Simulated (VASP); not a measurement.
Level of theory: PBE GGA, VASP's PBE PAW potentials (set 64) (plane waves; VASP 6.6.1).

A VASP calculation is set up with these files.

INCAR:
```
EDIFFG=-0.02   ! ionic stop
LWAVE=F
PREC=Accurate
ENCUT=620   ! plane-wave cut-off (eV)
PSTRESS=100   ! kbar
LASPH=T
ISIF=3   ! ions, shape and volume
SYSTEM=SnO
IBRION=2
ISMEAR=1
LREAL=F
SIGMA=0.1   ! width (eV)
ALGO=Normal
EDIFF=1E-6   ! SCF stop (eV)
LCHARG=F
LMAXMIX=4   ! l cut-off of mixed one-centre charges
NSW=40   ! most ionic steps
NELM=100   ! most electronic steps
GGA=PE
```

### POSCAR
```
SnO
1
    3.7441677681     0.0000000000     0.0000000000
    0.0000000000     3.7441677681     0.0000000000
    0.0000000000     0.0000000000     4.3767534689
Sn O
2 2
Direct
  0.5000000000   0.0000000000   0.7333880581
  0.0000000000   0.5000000000   0.2666119419
  0.5000000000   0.5000000000   0.0000000000
  0.0000000000   0.0000000000   0.0000000000
```

### KPOINTS
```
Automatic mesh
0
Gamma
8 8 7
0 0 0
```

POTCAR, in this order: Sn_d O (PBE.64 set). Program: vasp_std.

The resulting files:

**OSZICAR**
```
       N       E                     dE             d eps       ncg     rms          rms(c)
DAV:   1     0.422405952408E+03    0.42241E+03   -0.23037E+04  2904   0.298E+03
DAV:   2     0.319447268771E+02   -0.39046E+03   -0.38369E+03  3080   0.631E+02
DAV:   3    -0.237645209386E+02   -0.55709E+02   -0.55140E+02  3432   0.201E+02
DAV:   4    -0.258636489094E+02   -0.20991E+01   -0.20939E+01  3272   0.427E+01
DAV:   5    -0.259173648207E+02   -0.53716E-01   -0.53706E-01  3616   0.703E+00    0.116E+01
DAV:   6    -0.223899327509E+02    0.35274E+01   -0.21610E+01  4872   0.518E+01    0.468E+00
DAV:   7    -0.224094359656E+02   -0.19503E-01   -0.19912E+00  3184   0.965E+00    0.251E+00
DAV:   8    -0.224096016307E+02   -0.16567E-03   -0.48176E-01  4216   0.532E+00    0.970E-01
DAV:   9    -0.223907862351E+02    0.18815E-01   -0.14164E-01  4568   0.404E+00    0.238E-01
DAV:  10    -0.223924165514E+02   -0.16303E-02   -0.16592E-02  4184   0.128E+00    0.183E-01
DAV:  11    -0.223916465478E+02    0.77000E-03   -0.46008E-03  4480   0.716E-01    0.222E-02
DAV:  12    -0.223917101367E+02   -0.63589E-04   -0.60356E-04  2984   0.156E-01    0.375E-02
DAV:  13    -0.223916977984E+02    0.12338E-04   -0.58362E-05  4416   0.875E-02    0.738E-03
DAV:  14    -0.223916975611E+02    0.23725E-06   -0.61054E-06  3072   0.172E-02
   1 F= -.18562109E+02 E0= -.18561916E+02  d E =-.185621E+02
```

File OUTCAR:
```
------------------------ aborting loop because EDIFF is reached ----------------------------------------
  FORCE on cell =-STRESS in cart. coord.  units (eV):
  Direction    XX          YY          ZZ          XY          YZ          ZX
  --------------------------------------------------------------------------------------
  Total        3.8065730      3.8065730      3.7740382      0.0000000      0.0000000      0.0000000
  in kB       99.3990112     99.3990112     98.5494455      0.0000000      0.0000000      0.0000000
  external PRESSURE =      -0.8841774 kB  Pullay stress =     100.0000000 kB
  volume of cell :       61.36
      direct lattice vectors                 reciprocal lattice vectors
     3.744167768  0.000000000  0.000000000     0.267082049  0.000000000  0.000000000
     0.000000000  3.744167768  0.000000000     0.000000000  0.267082049  0.000000000
     0.000000000  0.000000000  4.376753469     0.000000000  0.000000000  0.228479855
 POSITION                                       TOTAL-FORCE (eV/Angst)
 -----------------------------------------------------------------------------------
      1.87208      0.00000      3.20986         0.000000     -0.000000     -0.015992
      0.00000      1.87208      1.16689        -0.000000      0.000000      0.015992
      1.87208      1.87208      0.00000        -0.000000      0.000000      0.000000
      0.00000      0.00000      0.00000         0.000000     -0.000000      0.000000
 -----------------------------------------------------------------------------------
    total drift:                                0.000000      0.000000     -0.000000
  FREE ENERGIE OF THE ION-ELECTRON SYSTEM (eV)
  ---------------------------------------------------
  free  energy   TOTEN  =       -22.3916975611 eV

  energy  without entropy=      -22.3911196559  energy(sigma->0) =      -22.39150493
  enthalpy is  TOTEN    =       -18.5621091271 eV   P V=        3.8295884340

 reached required accuracy - stopping structural energy minimisation
```
(Selected blocks of OUTCAR.)

File OUTCAR:
```
 val. band max:        8.8288189232   @ k =   0.1250   0.1250   0.0000

 cond. band min:       8.8772767170   @ k =   0.1250   0.0000   0.0000


 Fermi energy:         8.8390392809

 k-point     1 :       0.0000    0.0000    0.0000
  band No.  band energies     occupation
      1     -13.4244      2.00000
      2     -12.9639      2.00000
      3     -12.9639      2.00000
      4     -12.9153      2.00000
      5     -12.9093      2.00000
      6     -12.9044      2.00000
      7     -12.8022      2.00000
      8     -12.7951      2.00000
      9     -12.7774      2.00000
     10     -12.7774      2.00000
     11     -11.8187      2.00000
     12      -8.8915      2.00000
     13       1.1893      2.00000
     14       1.2087      2.00000
     15       2.2109      2.00000
     16       2.2109      2.00000
     17       5.1530      2.00000
     18       5.5521      2.00000
     19       5.5521      2.00000
     20       8.9136      0.05015
     21      11.6656      0.00000
     22      12.9090      0.00000
     23      12.9090      0.00000
     24      14.7170      0.00000

 k-point     2 :       0.1250    0.0000    0.0000
  band No.  band energies     occupation
      1     -13.4128      2.00000
      2     -12.9624      2.00000
      3     -12.9564      2.00000
      4     -12.9155      2.00000
      5     -12.9034      2.00000
      6     -12.8999      2.00000
      7     -12.8650      2.00000
      8     -12.8024      2.00000
      9     -12.7880      2.00000
     10     -12.7840      2.00000
     11     -11.6589      2.00000
     12      -8.9774      2.00000
     13       1.0663      2.00000
     14       1.2652      2.00000
     15       2.3227      2.00000
     16       2.3557      2.00000
     17       4.9364      2.00000
     18       5.3715      2.00000
     19       5.4028      2.00000
     20       8.8773      0.40229
     21      11.9677      0.00000
     22      12.0969      0.00000
     23      13.0215      0.00000
     24      15.0765      0.00000
...
```

Without a dispersion term in the relaxation, distances and binding between the weakly bound layers, chains or molecules are unreliable, and so is what depends on them. Unless said otherwise, spin-orbit coupling is left out, though it shifts the bands of the heavy elements here.

The compound is SnO in the litharge structure. It was relaxed first under an external pressure of 10 GPa. At this pressure it is a metal in PBE: band 20 crosses the Fermi energy, so the printed valence and conduction band edges don't bound a gap.
